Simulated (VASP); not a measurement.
Data:

```
TaC
1.0
    0.00000     2.26146     2.26146
    2.26146     0.00000     2.26146
    2.26146     2.26146     0.00000
Ta C
1 1
Direct
  0.00000   0.00000   0.00000
  0.50000   0.50000   0.50000
```

Computed with PBE GGA, VASP's PBE PAW potentials (set 64) (plane waves; VASP). Settings: 520 eV cut-off, 14×14×14 Γ-centred mesh, first-order Methfessel-Paxton smearing of 0.10 eV, potentials Ta_pv C.

Give the stress tensor in GPa (positive for a compressed cell).

```
-8.97   0.00   0.00
 0.00  -8.97   0.00
 0.00   0.00  -8.97
```
The pressure is its mean diagonal, -8.97 GPa.

The compound is TaC in the rock salt structure. This cell is one point of a volume scan, at 1.03 of the reference volume. The electron count is odd and the run is not spin-polarised, which forces a metal.
